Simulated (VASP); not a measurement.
```yaml
crystal:
  lattice:
    - [-2.18325, 2.18325, 5.48400]
    - [2.18325, -2.18325, 5.48400]
    - [2.18325, 2.18325, -5.48400]
  atoms:
    - { symbol: La, position: [0.00000, 0.00000, 0.00000] }
    - { symbol: Ag, position: [0.75000, 0.25000, 0.50000] }
    - { symbol: Ag, position: [0.25000, 0.75000, 0.50000] }
    - { symbol: Ge, position: [0.38814, 0.38814, 0.00000] }
    - { symbol: Ge, position: [0.61186, 0.61186, 0.00000] }
```
Cell charge -0.5.

Computed with PBE GGA, VASP's PBE PAW potentials (set 64) (plane waves; VASP). Settings: NELECT = 61.5, 400 eV cut-off, 9×9×9 Γ-centred mesh, Gaussian smearing of 0.050 eV, potentials La Ag Ge_d.

The cell is charged, with a uniform compensating background.

Task: What does the run give for the energy per atom (σ→0), pressure?

Result: 
```yaml
energy per atom (σ→0): -3.513 eV/atom
pressure: 102.9 kbar
```

Only differences to runs with the same potentials and settings are physical.

The structure comes from a computed database's Ag2LaGe2 entry (I4/mmm); how it stands against other phases isn't given here. The cell was not relaxed at this level. The run is one of a series of settings (ISMEAR = 0, NELECT = 61.5, SIGMA = 0.05 against the base run), some of them coarse on purpose.
